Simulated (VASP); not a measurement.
Here is the system:

```
Mg2Si
1.0
    0.00000     3.18015     3.18015
    3.18015     0.00000     3.18015
    3.18015     3.18015     0.00000
Mg Si
2 1
Direct
  0.25000   0.25000   0.25000
  0.76179   0.73821   0.76179
  0.00000   0.00000   0.00000
```

The numbers are results of PBE GGA, VASP's PBE PAW potentials (set 64) (plane waves; VASP), not measurements. Run with 480 eV cut-off, 8×8×8 Γ-centred mesh, Gaussian smearing of 0.050 eV, potentials Mg Si.

Q: Which forces act on the atoms, in eV/Å?

A: 
```json
[
 {"atom": "Mg1", "Fx": "0.000", "Fy": "0.129", "Fz": "0.000"},
 {"atom": "Mg2", "Fx": "0.000", "Fy": "-0.312", "Fz": "0.000"},
 {"atom": "Si3", "Fx": "0.000", "Fy": "0.184", "Fz": "0.000"}
]
```

Q: Give the stress tensor in GPa (positive for a compressed cell).

A: 
```
0.02  0.00  0.29
0.00  0.11  0.00
0.29  0.00  0.02
```
The pressure is its mean diagonal, 0.05 GPa.

The compound is Mg2Si in the antifluorite structure. This cell was strained or had an atom moved on purpose.
